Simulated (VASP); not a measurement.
# Fe3Cl (Fm-3m) in VASP: settings compared, part 2 of 2

VASP 6.6.1.

## 3. Relaxation of the atoms, RPBE, collinear spin, ferromagnetic start

File INCAR:

```
SYSTEM = Fe3Cl
PREC     = Accurate       ! precision mode
ENCUT    = 520            ! plane-wave cutoff, eV
EDIFF    = 1E-6           ! SCF threshold, eV
ISMEAR   = 0              ! smearing method
SIGMA    = 0.05           ! smearing width, eV
LREAL    = .False.        ! projectors in reciprocal space
LASPH    = .True.         ! aspherical terms in the spheres
NELM     = 120            ! most SCF steps
ALGO     = Fast           ! electronic algorithm
ISIF     = 2              ! what is computed and relaxed
LWAVE    = .False.        ! write WAVECAR
LCHARG   = .False.        ! write CHGCAR
ISPIN    = 2              ! spin polarisation
MAGMOM   = 3 3 3 0        ! initial moments
LORBIT   = 11             ! projections on sites
LMAXMIX  = 4              ! l up to which the mixer works
GGA      = RP             ! functional
IBRION   = 2              ! ionic algorithm
NSW      = 60             ! ionic steps
EDIFFG   = -0.02          ! ionic threshold
```

File KPOINTS:

```
Automatic mesh
0
Gamma
  7 7 7
  0 0 0
```

File POSCAR:

```
Fe3Cl
1.0
    0.0000000000      3.1584810000      3.1584810000
    3.1584810000      0.0000000000      3.1584810000
    3.1584810000      3.1584810000      0.0000000000
Fe Cl
3 1
Direct
    0.2500000000      0.2500000000      0.2500000000
    0.7500000000      0.7500000000      0.7500000000
    0.5000000000      0.5000000000      0.5000000000
    0.0000000000      0.0000000000      0.0000000000
```

Potentials or basis: VASP PAW PBE potentials, release 64 (Fe, Cl).

Run with:

```bash
cat potpaw_PBE.64/Fe/POTCAR potpaw_PBE.64/Cl/POTCAR > POTCAR
mpirun -np 1 vasp_std > vasp.out
```

OUTCAR:

```text
SYSTEM = Fe3Cl
   PREC = Accurate
   ENCUT = 520
   EDIFF = 1E-6
   ISMEAR = 0
   LREAL = .False.
   LASPH = .True.
   NELM = 120
   ISIF = 2
   ISPIN = 2
   LORBIT = 11
   GGA = RP
   IBRION = 2
   NSW = 60
   EDIFFG = -0.02

 ion  position               nearest neighbor table
   1  0.250  0.250  0.250-   4 2.74   4 2.74   4 2.74   3 2.74   4 2.74   3 2.74   3 2.74   3 2.74

   2  0.750  0.750  0.750-   3 2.74   3 2.74   3 2.74   3 2.74   4 2.74   4 2.74   4 2.74   4 2.74

   3  0.500  0.500  0.500-   1 2.74   1 2.74   1 2.74   1 2.74   2 2.74   2 2.74   2 2.74   2 2.74

   4  0.000  0.000  0.000-   2 2.74   2 2.74   2 2.74   1 2.74   2 2.74   1 2.74   1 2.74   1 2.74

  LATTYP: Found a face centered cubic cell.
 ALAT       =     6.3169620000

  Lattice vectors:

 A1 = (   0.0000000000,   3.1584810000,   3.1584810000)
 A2 = (   3.1584810000,   0.0000000000,   3.1584810000)
 A3 = (   3.1584810000,   3.1584810000,   0.0000000000)

Analysis of symmetry for initial positions (statically):
=====================================================================
 Subroutine PRICEL returns:
 Original cell was already a primitive cell.

 Routine SETGRP: Setting up the symmetry group for a
 face centered cubic supercell.

 Subroutine GETGRP returns: Found 48 space group operations
 (whereof 48 operations were pure point group operations)
 out of a pool of 48 trial point group operations.

The static configuration has the point symmetry O_h .

Analysis of symmetry for dynamics (positions and initial velocities):
=====================================================================
 Subroutine PRICEL returns:
 Original cell was already a primitive cell.

 Routine SETGRP: Setting up the symmetry group for a
 face centered cubic supercell.

 Subroutine GETGRP returns: Found 48 space group operations
 (whereof 48 operations were pure point group operations)
 out of a pool of 48 trial point group operations.

The dynamic configuration has the point symmetry O_h .

Analysis of structural, dynamic, and magnetic symmetry:
=====================================================================
 Subroutine PRICEL returns:
 Original cell was already a primitive cell.

 Routine SETGRP: Setting up the symmetry group for a
 face centered cubic supercell.

 Subroutine GETGRP returns: Found 48 space group operations
 (whereof 48 operations were pure point group operations)
 out of a pool of 48 trial point group operations.

The overall configuration has the point symmetry O_h .

 Subroutine INISYM returns: Found 48 space group operations
 (whereof 48 operations are pure point group operations),
 and found     1 'primitive' translations

----------------------------------------------------------------------------------------

                                     Primitive cell

  volume of cell :      63.0180

  direct lattice vectors                    reciprocal lattice vectors
     0.000000000  3.158481000  3.158481000    -0.158303944  0.158303944  0.158303944
     3.158481000  0.000000000  3.158481000     0.158303944 -0.158303944  0.158303944
     3.158481000  3.158481000  0.000000000     0.158303944  0.158303944 -0.158303944

  length of vectors
     4.466766667  4.466766667  4.466766667     0.274190474  0.274190474  0.274190474

  position of ions in fractional coordinates (direct lattice)
[... 82 lines left out ...]
   IBRION =      2    ionic relax: 0-MD 1-quasi-New 2-CG
   NFREE  =      1    steps in history (QN), initial steepest desc. (CG)
   ISIF   =      2    stress and relaxation
   ISYM   =      2    0-nonsym 1-usesym 2-fastsym
   POTIM  = 0.5000    time-step for ionic-motion
   TEBEG  =    0.0;   TEEND  =   0.0 temperature during run
   PSTRESS=    0.0 pullay stress
   NELECT =      31.0000    total number of electrons
   NUPDOWN=      -1.0000    fix difference up-down
   EMIN   =  10.00;   EMAX   =-10.00  energy-range for DOS
   EFERMI =   0.00;   METHOD = LEGACY
   ISMEAR =     0;   SIGMA  =   0.05  broadening in eV -4-tet -1-fermi 0-gaus
   EFERMI_NEDOS =   21; number of points for ismear=-14 and -15
   IALGO  =     68    algorithm
   IMIX   =      4    mixing-type and parameters
     AMIX     =   0.40;   BMIX     =  1.00
     AMIX_MAG =   1.60;   BMIX_MAG =  1.00
  volume/ion in A,a.u.               =      15.75       106.32
  Fermi-wavevector in a.u.,A,eV,Ry     =   1.292331  2.442152 22.723358  1.670120
  Thomas-Fermi vector in A             =   2.424046
   LORBIT       =     11    0 simple, 1 ext, 2 COOP (PROOUT), +10 PAW based schemes
   GGA     = RP    functional components
   LHFCALC =     F    Hartree Fock is set to
   AEXX    =    0.0000 exact exchange contribution
   IVDW    =     0    specifies the selected vdW correction
   LEPSILON=     F    determine dielectric tensor
   LRPA    =     F    only Hartree local field effects (RPA)
 conjugate gradient relaxation of ions
 spin polarized calculation
 RMM-DIIS sequential band-by-band and
 Gauss-broadening in eV      SIGMA  =   0.05
  energy-cutoff  :      520.00
  volume of cell :       63.02
 maximum number of plane-waves:      1720
 NGX is ok and might be reduce to    36
   NGX = 17   NGY = 17   NGZ = 17

 number of electron      30.9999998 magnetization       8.7122278

 Free energy of the ion-electron system (eV)
  ---------------------------------------------------
  ext. energy  EPLUGINS =         0.00000000
  ---------------------------------------------------
  free energy    TOTEN  =       -21.85144041 eV

  energy without entropy =      -21.84522837  energy(sigma->0) =      -21.84833439

 E-fermi :   5.1670     XC(G=0): -11.1438

 val. band max:        5.1577030294   @ k =  -0.2857   0.2857   0.0000
 cond. band min:       5.1844387663   @ k =   0.4286   0.2857   0.1429
 fundamental gap:      0.0267357369
 Fermi energy:         5.1670410972

 spin component 1

 k-point     1 :       0.0000    0.0000    0.0000
  band No.  band energies     occupation
      1     -12.2963      1.00000
      2      -0.9484      1.00000
      3      -0.9484      1.00000
      4      -0.9484      1.00000
      5       0.5810      1.00000
      6       1.3475      1.00000
[... 529 lines left out ...]
     23       8.0364      0.00000
     24      10.9590      0.00000
 Fermi energy:         5.1670410972

 spin component 2

 k-point     1 :       0.0000    0.0000    0.0000
  band No.  band energies     occupation
      1     -12.1540      1.00000
      2      -0.5748      1.00000
      3      -0.5748      1.00000
      4      -0.5748      1.00000
      5       0.8557      1.00000
      6       3.7254      1.00000
[... 529 lines left out ...]
     23       8.9822      0.00000
     24      11.6989      0.00000

------------------------ aborting loop because EDIFF is reached ----------------------------------------

  FORCE on cell =-STRESS in cart. coord.  units (eV):
  Direction    XX          YY          ZZ          XY          YZ          ZX
  --------------------------------------------------------------------------------------
  -------------------------------------------------------------------------------------
  Total       -2.7673706     -2.7673706     -2.7673706      0.0000000      0.0000000     -0.0000000
  in kB      -70.3579371    -70.3579371    -70.3579371      0.0000000      0.0000000     -0.0000000
  external PRESSURE =     -70.3579371 kB  Pullay stress =       0.0000000 kB

 VOLUME and BASIS-vectors are now :
 -----------------------------------------------------------------------------
  energy-cutoff  :      520.00
  volume of cell :       63.02
      direct lattice vectors                 reciprocal lattice vectors
     0.000000000  3.158481000  3.158481000    -0.158303944  0.158303944  0.158303944
     3.158481000  0.000000000  3.158481000     0.158303944 -0.158303944  0.158303944
     3.158481000  3.158481000  0.000000000     0.158303944  0.158303944 -0.158303944

 POSITION                                       TOTAL-FORCE (eV/Angst)
 -----------------------------------------------------------------------------------
      1.57924      1.57924      1.57924         0.000000      0.000000      0.000000
      4.73772      4.73772      4.73772        -0.000000      0.000000     -0.000000
      3.15848      3.15848      3.15848        -0.000000     -0.000000     -0.000000
      0.00000      0.00000      0.00000        -0.000000     -0.000000     -0.000000
 -----------------------------------------------------------------------------------
    total drift:                                0.000000      0.000000      0.000000

  FREE ENERGIE OF THE ION-ELECTRON SYSTEM (eV)
  ---------------------------------------------------
  free  energy   TOTEN  =       -21.8514404149 eV

  energy  without entropy=      -21.8452283739  energy(sigma->0) =      -21.84833439

 reached required accuracy - stopping structural energy minimisation

 total charge

# of ion       s       p       d       tot
------------------------------------------
    1        0.350   0.247   6.139   6.736
    2        0.350   0.247   6.139   6.736
    3        0.414   0.278   6.142   6.834
    4        1.664   3.324   0.000   4.988
--------------------------------------------------
tot          2.777   4.096  18.421  25.293

 magnetization (x)

# of ion       s       p       d       tot
------------------------------------------
    1       -0.013  -0.019   2.942   2.910
    2       -0.013  -0.019   2.942   2.910
    3       -0.023  -0.034   2.902   2.844
    4        0.014   0.123   0.000   0.137
--------------------------------------------------
tot         -0.036   0.051   8.787   8.802
```

Wall time 55 s (1 thread of AMD EPYC 9R45 (Zen 5), shared host); peak memory 0.23 GiB.

What came out:

- Free energy: -21.8514 eV
- Pressure after relaxing: -7.0 GPa
- Band gap on the k mesh: none (metal or under the smearing width)
- Net moment: 8.71 μB per cell
- Site moments: Fe +2.91, +2.84; Cl +0.14 μB
- Valence electrons inside the program's atomic spheres: Fe 6.74, 6.83; Cl 4.99

Final structure:
```
Fe Cl
1.0
     0.00000    3.15848    3.15848
     3.15848    0.00000    3.15848
     3.15848    3.15848    0.00000
Fe Cl
3 1
Direct
  0.25000 0.25000 0.25000
  0.75000 0.75000 0.75000
  0.50000 0.50000 0.50000
  0.00000 0.00000 0.00000
```

Levels at points of the mesh, in eV from the Fermi level:
Spin up:
| k point | band 18 | band 19 | band 20 | band 21 | band 22 | band 23 |
| --- | --- | --- | --- | --- | --- | --- |
| (0.00, 0.00, 0.00) | -1.76 | -1.76 | -1.76 | 3.98 | 3.98 | 3.98 |
Spin down:
```tsv
k point	band 8	band 9	band 10	band 11	band 12	band 13	band 14	band 15
(0.00, 0.00, 0.00)	-0.82	-0.82	-0.82	0.44	0.44	0.44	0.84	0.84
```

Caveat: the relaxation stopped at its first step, so nothing moved; the PAW data sets were made with another functional, which shifts forces and pressure a little; semilocal functionals often make such compounds metallic where correlation or magnetic order opens a gap, which also shifts bond lengths; only a ferromagnetic start was run, and an antiferromagnetic order may lie lower in energy. With open d or f shells a metallic result of RPBE can be an artefact of self-interaction; +U or a hybrid may open a gap.

## 4. Single point, RPBE+U (atoms moved at random, drawn with an rms of 0.05 Å)

File run.py:

```python
from ase.calculators.vasp import Vasp
from ase.dft.bandgap import bandgap
from ase.io import read

atoms = read('Fe3Cl.cif')
calc = Vasp(
    directory='calc',
    xc='rpbe',
    pp='PBE',
    setups='recommended',
    prec='Accurate',
    encut=520,
    ediff=1e-06,
    ismear=-1,
    sigma=0.1,
    lreal=False,
    lasph=True,
    nelm=150,
    algo='Normal',
    isif=2,
    lwave=False,
    lcharg=False,
    lmaxmix=4,
    ldautype=2,
    ldauprint=1,
    ldau_luj={'Fe': {'L': 2, 'U': 6, 'J': 0}},
    kpts=[7, 7, 7],
    gamma=True,
    nbands=24,
)
atoms.calc = calc

print('energy (eV):', atoms.get_potential_energy())
print('free energy (eV):', atoms.get_potential_energy(force_consistent=True))
print('forces (eV/A):')
print(atoms.get_forces())
print('stress (eV/A^3, Voigt):', atoms.get_stress())
print('Fermi level (eV):', calc.get_fermi_level())
gap, top, bottom = bandgap(calc)
print('band gap (eV):', gap, 'from (spin, k, band)', top, 'to', bottom)
```

File Fe3Cl.cif:

```cif
data_Fe3Cl
_cell_length_a 4.46676667
_cell_length_b 4.46676667
_cell_length_c 4.46676667
_cell_angle_alpha 60.00000000
_cell_angle_beta 60.00000000
_cell_angle_gamma 60.00000000
_space_group_name_H-M_alt 'P1'
_space_group_name_Hall 'P 1'
_space_group_IT_number 1
loop_
_space_group_symop_operation_xyz
'x,y,z'
loop_
_atom_site_label
_atom_site_type_symbol
_atom_site_symmetry_multiplicity
_atom_site_Wyckoff_symbol
_atom_site_fract_x
_atom_site_fract_y
_atom_site_fract_z
_atom_site_occupancy
Fe1 Fe 1 a 0.2459960000 0.2622540000 0.2456770000 1
Fe2 Fe 1 a 0.7514200000 0.7595200000 0.7493460000 1
Fe3 Fe 1 a 0.4877260000 0.4933120000 0.5021860000 1
Cl1 Cl 1 a -0.0100540000 -0.0005680000 -0.0006410000 1
```

Potentials or basis: VASP PAW PBE potentials, release 64 (Fe, Cl).

Run with:

```bash
python run.py
```

The log of the run:

```text
energy (eV): 0.83555036
free energy (eV): 0.67222576
forces (eV/A):
[[ 0.09051337  0.09937561 -0.04338553]
 [ 0.17333943  0.08631487  0.00650623]
 [ 0.01135716  0.01973688 -0.0079954 ]
 [-0.27520995 -0.20542736  0.0448747 ]]
stress (eV/A^3, Voigt): [ 0.1272025   0.12784971  0.12885182  0.00035876  0.000283   -0.00142324]
Fermi level (eV): 4.38681759
band gap (eV): 0.0 from (spin, k, band) (None, None, None) to (None, None, None)
```

OUTCAR:

```text
ENCUT = 520.000000
   EDIFF = 1.00e-06
   GGA = RP
   PREC = Accurate
   ISIF = 2
   ISMEAR = -1
   NELM = 150
   LASPH = .TRUE.
   LREAL = .FALSE.

 ion  position               nearest neighbor table
   1  0.246  0.262  0.246-   3 2.66   4 2.69   3 2.71   4 2.71   4 2.75   3 2.77   4 2.79   3 2.81

   2  0.751  0.760  0.749-   4 2.66   3 2.68   3 2.69   4 2.74   3 2.75   4 2.77   4 2.78   3 2.83

   3  0.488  0.493  0.502-   1 2.66   2 2.68   2 2.69   1 2.71   2 2.75   1 2.77   1 2.81   2 2.83

   4  0.990  0.999  0.999-   2 2.66   1 2.69   1 2.71   2 2.74   1 2.75   2 2.77   2 2.78   1 2.79

  LATTYP: Found a face centered cubic cell.
 ALAT       =     6.3169620047

  Lattice vectors:

 A1 = (   4.4667666700,   0.0000000000,   0.0000000000)
 A2 = (   2.2333833350,   3.8683334090,   0.0000000000)
 A3 = (   2.2333833350,   1.2894444697,   3.6470997139)

Analysis of symmetry for initial positions (statically):
=====================================================================
 Subroutine PRICEL returns:
 Original cell was already a primitive cell.

 Routine SETGRP: Setting up the symmetry group for a
 face centered cubic supercell.

[... 284 lines left out ...]

 E-fermi :   4.3868     XC(G=0): -11.1164

 val. band max:        4.3853434581   @ k =   0.2857  -0.1429  -0.1429
 cond. band min:       4.3878061133   @ k =   0.0000   0.0000   0.2857
 fundamental gap:      0.0024626553
 Fermi energy:         4.3868175890

 k-point     1 :       0.0000    0.0000    0.0000
  band No.  band energies     occupation
      1     -12.5719      2.00000
      2      -1.0434      2.00000
      3      -1.0233      2.00000
      4      -1.0051      2.00000
      5       0.7241      2.00000
      6       0.9383      2.00000
[... 637 lines left out ...]
     23       9.0304      0.00000
     24      10.2593      0.00000

 [... further k-points ...]

------------------------ aborting loop because EDIFF is reached ----------------------------------------

  FORCE on cell =-STRESS in cart. coord.  units (eV):
  Direction    XX          YY          ZZ          XY          YZ          ZX
  --------------------------------------------------------------------------------------
  -------------------------------------------------------------------------------------
  Total       -8.0160468     -8.0568327     -8.1199841      0.0896900     -0.0226070     -0.0178341
  in kB     -203.8008662   -204.8378112   -206.4433785      2.2802891     -0.5747627     -0.4534156
  external PRESSURE =    -205.0273520 kB  Pullay stress =       0.0000000 kB

 VOLUME and BASIS-vectors are now :
 -----------------------------------------------------------------------------
  energy-cutoff  :      520.00
  volume of cell :       63.02
      direct lattice vectors                 reciprocal lattice vectors
     4.466766670  0.000000000  0.000000000     0.223875585 -0.129254629 -0.091396825
     2.233383335  3.868333409  0.000000000     0.000000000  0.258509258 -0.091396825
     2.233383335  1.289444470  3.647099714     0.000000000  0.000000000  0.274190474

 POSITION                                       TOTAL-FORCE (eV/Angst)
 -----------------------------------------------------------------------------------
      2.23321      1.33127      0.89601         0.090513      0.099376     -0.043386
      6.72629      3.90432      2.73294         0.173339      0.086315      0.006506
      4.40189      2.55584      1.83152         0.011357      0.019737     -0.007995
      8.88592      5.15475      3.64476        -0.275210     -0.205427      0.044875
 -----------------------------------------------------------------------------------
    total drift:                               -0.000479     -0.000443     -0.000276

  FREE ENERGIE OF THE ION-ELECTRON SYSTEM (eV)
  ---------------------------------------------------
  free  energy   TOTEN  =         0.6722257629 eV

  energy  without entropy=        0.9988749488  energy(sigma->0) =        0.83555036
```

INCAR:

```text
ENCUT = 520.000000
SIGMA = 0.100000
EDIFF = 1.00e-06
ALGO = Normal
GGA = RP
PREC = Accurate
ISIF = 2
ISMEAR = -1
LDAUPRINT = 1
LDAUTYPE = 2
LMAXMIX = 4
NBANDS = 24
NELM = 150
LASPH = .TRUE.
LCHARG = .FALSE.
LWAVE = .FALSE.
LREAL = .FALSE.
LDAU = .TRUE.
LDAUL = 2 -1
LDAUU = 6.000 0.000
LDAUJ = 0.000 0.000
```

Wall time 15 min (1 thread of AMD EPYC 9R45 (Zen 5), shared host); peak memory 0.34 GiB.

Results:

- Free energy: 0.6722 eV
- Pressure: -20.5 GPa
- Largest force: 0.346 eV/Å
- Band gap on the k mesh: none (metal or under the smearing width)

Forces on the atoms (eV/Å):
```
Fe   0.091  0.099 -0.043
Fe   0.173  0.086  0.007
Fe   0.011  0.020 -0.008
Cl  -0.275 -0.205  0.045
```

Stress tensor (GPa, compression positive):
```
-20.38   0.23  -0.05
  0.23 -20.48  -0.06
 -0.05  -0.06 -20.64
```

Eigenvalues of the final occupation matrices:
```tsv
site	spin	trace	eigenvalues
site 1 d	1	3.23	0.62 0.63 0.63 0.66 0.68
site 1 d	2	3.23	0.62 0.63 0.63 0.66 0.68
site 2 d	1	3.23	0.62 0.63 0.64 0.67 0.68
site 2 d	2	3.23	0.62 0.63 0.64 0.67 0.68
site 3 d	1	3.13	0.41 0.41 0.41 0.95 0.95
site 3 d	2	3.13	0.41 0.41 0.41 0.95 0.95
```

Caveat: the PAW data sets were made with another functional, which shifts forces and pressure a little; an odd number of electrons without spin polarisation forces a metal; a magnetic or distorted state may lie lower; the run has no spin polarisation; U without spin polarisation on a metal has little footing. Spin polarisation is off, so any magnetic state and its effect on volume and gap are missing.

## 5. Summary

| task | level | spin | U | cell | cutoff (eV) | smearing | gap on the mesh (eV) | pressure (GPa) | moment (μB) |
| --- | --- | --- | --- | --- | --- | --- | --- | --- | --- |
| relaxation of cell and atoms | PBE | collinear, ferromagnetic start | - | relaxed | 600 | gaussian 0.05 eV | none | 0.0 | 8.13 |
| relaxation of the atoms | RPBE | collinear, ferromagnetic start | - | atoms relaxed | 520 | gaussian 0.05 eV | none | -7.0 | 8.71 |
| single point | RPBE+U | off | Fe d U = 6 eV | atoms moved at random, drawn with an rms of 0.05 Å | 520 | fermi-dirac 0.1 eV | none | -20.5 | - |

Alike in all rows: potentials or basis VASP PAW PBE potentials, release 64 (Fe, Cl); k mesh 7 × 7 × 7.

Caveats: semilocal functionals often make such compounds metallic where correlation or magnetic order opens a gap, which also shifts bond lengths (some runs); the PAW data sets were made with another functional, which shifts forces and pressure a little (some runs); the relaxation stopped at its first step, so nothing moved (some runs); an odd number of electrons without spin polarisation forces a metal (some runs); a magnetic or distorted state may lie lower (some runs); U without spin polarisation on a metal has little footing (some runs).

Absolute energies hang on the potentials; compare differences alone.
